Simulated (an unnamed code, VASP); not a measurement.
# CdTe in two plane-wave programs

Aim: how closely do two programs agree when they are given the same cell, functional and k mesh? The cell is taken from a series of runs on this material, whose earlier steps may have relaxed, scaled, displaced or heated it; both programs get it as it stands.

Main program and level: unnamed code; plane waves, with VASP 6.6.1 beside it; HSE06.

### 1. The starting structure

It takes space group F-43m (No. 216, cubic). The conventional cell has a = 6.357 Å, b = 6.357 Å, c = 6.357 Å, α = 90.00°, β = 90.00°, γ = 90.00°. Te has 4 Cd at 2.75 Å nearest. Nearest to Cd lie 4 Te at 2.75 Å. Farther neighbours and most contacts between anions are not listed.

### 2. VASP: single point, HSE06

With cell and atoms fixed, the geometry can't cause a difference; cores, projectors, grids and the points listed under the comparison can.

Lines of VASP's logs that name or quote its potential files are left out.

The run reads the wave functions of an earlier VASP run, which isn't shown here.

Contents of INCAR:

```
SYSTEM = CdTe
PREC = Accurate
ENCUT = 400
EDIFF = 1E-06
NELM = 100
ISMEAR = -1
SIGMA = 0.02
LREAL = .FALSE.
ALGO = Normal
LHFCALC = .TRUE.
AEXX = 0.25
GGA = PE
HFSCREEN = 0.208
LASPH = .TRUE.
NBANDS = 15
PRECFOCK = Fast
LORBIT = 11
LWAVE = .FALSE.
LCHARG = .FALSE.
KPAR = 8
ISIF = 2
```

Contents of POSCAR:

```
CdTe
1.0
    0.0000000000      3.1785955321      3.1785955321
    3.1785955321      0.0000000000      3.1785955321
    3.1785955321      3.1785955321      0.0000000000
Te Cd
1 1
Direct
    0.7500000000      0.7500000000      0.7500000000
    0.0000000000      0.0000000000      0.0000000000
```

Contents of KPOINTS:

```
Automatic mesh
0
Gamma
5 5 5
0 0 0
```

PAW data sets: Te and Cd (PBE family, release 64).

On the command line:

```bash
> mpirun -np 8 vasp_std
```

Numbers of over 12 decimals in the logs are rounded to 6 here.

The log of the run:

```text
[banner, memory and clock lines left out]
running    8 mpi-ranks, on    1 nodes
 distrk:  each k-point on    1 cores,    8 groups
 distr:  one band on    1 cores,    1 groups

 POSCAR found type information on POSCAR TeCd
 POSCAR found :  2 types and       2 ions
|                                                                             |
|           W    W    AA    RRRRR   N    N  II  N    N   GGGG   !!!           |
|           W    W   A  A   R    R  NN   N  II  NN   N  G    G  !!!           |
|           W    W  A    A  R    R  N N  N  II  N N  N  G       !!!           |
|           W WW W  AAAAAA  RRRRR   N  N N  II  N  N N  G  GGG   !            |
|           WW  WW  A    A  R   R   N   NN  II  N   NN  G    G                |
|           W    W  A    A  R    R  N    N  II  N    N   GGGG   !!!           |
|                                                                             |
|     For optimal performance we recommend to set                             |
|       NCORE = 2 up to number-of-cores-per-socket                            |
|     NCORE specifies how many cores store one orbital (NPAR=cpu/NCORE).      |
|     This setting can greatly improve the performance of VASP for DFT.       |
|     The default, NCORE=1 might be grossly inefficient on modern             |
|     multi-core architectures or massively parallel machines. Do your        |
|     Unfortunately you need to use the default for GW and RPA                |
|     calculations (for HF NCORE is supported but not extensively tested      |
|     yet).                                                                   |
|                                                                             |

 LDA part: xc-table for (Slater+PW92), standard interpolation
 found WAVECAR, reading the header
 POSCAR, INCAR and KPOINTS ok, starting setup
 FFT: planning ... GRIDC
 FFT: planning ... GRID_SOFT
 FFT: planning ... GRID
 reading WAVECAR
 the WAVECAR file was read successfully
 initial charge from wavefunction
 entering main loop
       N       E                     dE             d eps       ncg     rms          rms(c)
DAV:   1    -0.593023833791E+01   -0.59302E+01   -0.11342E+00   300   0.825E+00    0.973E+00
DAV:   2    -0.593628585053E+01   -0.60475E-02   -0.51617E-02   342   0.269E+00    0.633E+00
DAV:   3    -0.593555964217E+01    0.72621E-03   -0.37246E-03   436   0.721E-01    0.388E+00
DAV:   4    -0.593534338865E+01    0.21625E-03   -0.27749E-04   377   0.163E-01    0.232E+00
DAV:   5    -0.593527789928E+01    0.65489E-04   -0.57021E-05   356   0.585E-02    0.139E+00
DAV:   6    -0.593526295775E+01    0.14942E-04   -0.15717E-05   342   0.304E-02    0.830E-01
DAV:   7    -0.593525950053E+01    0.34572E-05   -0.23771E-06   302   0.137E-02    0.498E-01
DAV:   8    -0.593525887889E+01    0.62164E-06   -0.67479E-07   255   0.770E-03
   1 F= -.59352589E+01 E0= -.59352589E+01  d E =-.191248E-10
```

From OUTCAR (step 2):

```text
ion  position               nearest neighbor table
   1  0.750  0.750  0.750-   2 2.75   2 2.75   2 2.75   2 2.75
   2  0.000  0.000  0.000-   1 2.75   1 2.75   1 2.75   1 2.75

  LATTYP: Found a face centered cubic cell.
 ALAT       =     6.3571910642

 Subroutine GETGRP returns: Found 24 space group operations
 (whereof 24 operations were pure point group operations)

The static configuration has the point symmetry T_d .

 Found     10 irreducible k-points:

   k-points           NKPTS =     10   k-points in BZ     NKDIM =    125   number of bands    NBANDS=     15

   dimension x,y,z NGX =    30 NGY =   30 NGZ =   30
   dimension x,y,z NGXF=    60 NGYF=   60 NGZF=   60

   ENCUT  =  400.0 eV  29.40 Ry    5.42 a.u.   7.33  7.33  7.33*2*pi/ulx,y,z

   NELECT =      18.0000    total number of electrons

 k-points in reciprocal lattice and weights: Automatic mesh
   0.00000000  0.00000000  0.00000000       0.008
   0.20000000  0.00000000  0.00000000       0.064
   0.40000000  0.00000000  0.00000000       0.064
   0.20000000  0.20000000  0.00000000       0.048
   0.40000000  0.20000000  0.00000000       0.192
  -0.40000000  0.20000000  0.00000000       0.192
  -0.20000000  0.20000000  0.00000000       0.096
   0.40000000  0.40000000  0.00000000       0.048
  -0.40000000  0.40000000  0.00000000       0.096
  -0.40000000  0.40000000  0.20000000       0.192

  exchange ACFDT corr.  =         0.00000000  see jH, gK, PRB 81, 115126

 average (electrostatic) potential at core
       1 -87.0863       2 -32.2438

 E-fermi :   2.8016

 k-point     1 :       0.0000    0.0000    0.0000
  band No.  band energies     occupation
    ...
      5      -7.0918      2.00000
      6      -7.0918      2.00000
      7       2.3853      2.00000
      8       2.3853      2.00000
      9       2.3853      2.00000
     10       4.1252      0.00000
     11       7.8109      0.00000
     12       7.8109      0.00000
     13       7.8109      0.00000
     14      10.9938      0.00000
    ...

 k-point     2 :       0.2000    0.0000    0.0000
  band No.  band energies     occupation
    ...
      5      -7.0931      2.00000
      6      -7.0931      2.00000
      7       0.0439      2.00000
      8       2.0186      2.00000
      9       2.0186      2.00000
     10       5.2637      0.00000
     11       8.2500      0.00000
     12       8.3102      0.00000
     13       8.3102      0.00000
     14      11.7517      0.00000
    ...

 k-point     3 :       0.4000    0.0000    0.0000
  band No.  band energies     occupation
    ...
      5      -7.0854      2.00000
      6      -6.7395      2.00000
      7      -2.3278      2.00000
      8       1.5334      2.00000
      9       1.5334      2.00000
     10       5.1126      0.00000
     11       8.4483      0.00000
     12       8.4483      0.00000
     13      10.2643      0.00000
     14      11.7244      0.00000
    ...

  Total        1.7698319      1.7698319      1.7698319      0.0000000      0.0000000     -0.0000000
  in kB       44.1475695     44.1475695     44.1475695      0.0000000      0.0000000     -0.0000000
  external PRESSURE =      44.1475695 kB  Pullay stress =       0.0000000 kB

  energy-cutoff  :      400.00
  volume of cell :       64.23
      direct lattice vectors                 reciprocal lattice vectors
     0.000000000  3.178595532  3.178595532    -0.157302178  0.157302178  0.157302178
     3.178595532  0.000000000  3.178595532     0.157302178 -0.157302178  0.157302178
     3.178595532  3.178595532  0.000000000     0.157302178  0.157302178 -0.157302178

 POSITION                                       TOTAL-FORCE (eV/Angst)
 -----------------------------------------------------------------------------------
      4.76789      4.76789      4.76789        -0.000000     -0.000000     -0.000000
      0.00000      0.00000      0.00000         0.000000      0.000000      0.000000
 -----------------------------------------------------------------------------------
    total drift:                                0.000005     -0.000009     -0.000003

  FREE ENERGIE OF THE ION-ELECTRON SYSTEM (eV)
  ---------------------------------------------------
  free  energy   TOTEN  =        -5.9352588789 eV

  energy  without entropy=       -5.9352588789  energy(sigma->0) =       -5.93525888

 total charge
# of ion       s       p       d       tot
------------------------------------------
    1        1.307   2.266   0.024   3.596
    2        0.454   0.349   9.570  10.373
--------------------------------------------------
tot          1.760   2.614   9.594  13.969

[... 3 further parts left out ...]
```

The k-mesh is coarse for exact exchange; levels may shift by about 0.1 eV on a finer one.

(Part 1 of 2 ends here.)

[Lines on the potential files, build, host, timing and source positions are cut from VASP's logs without a mark.]

[Logs are printed without paths, hosts, clocks, repeated set-up lines and the standing remarks that a program may print on its own settings, such as how far it seeks lower states.]

[Hosts, paths, dates, database ids (printed as entryN), source tags and the programs' standing remarks are cut or masked in the printed files.]

[VASP runs that did not converge can be left out without a line of their own.]
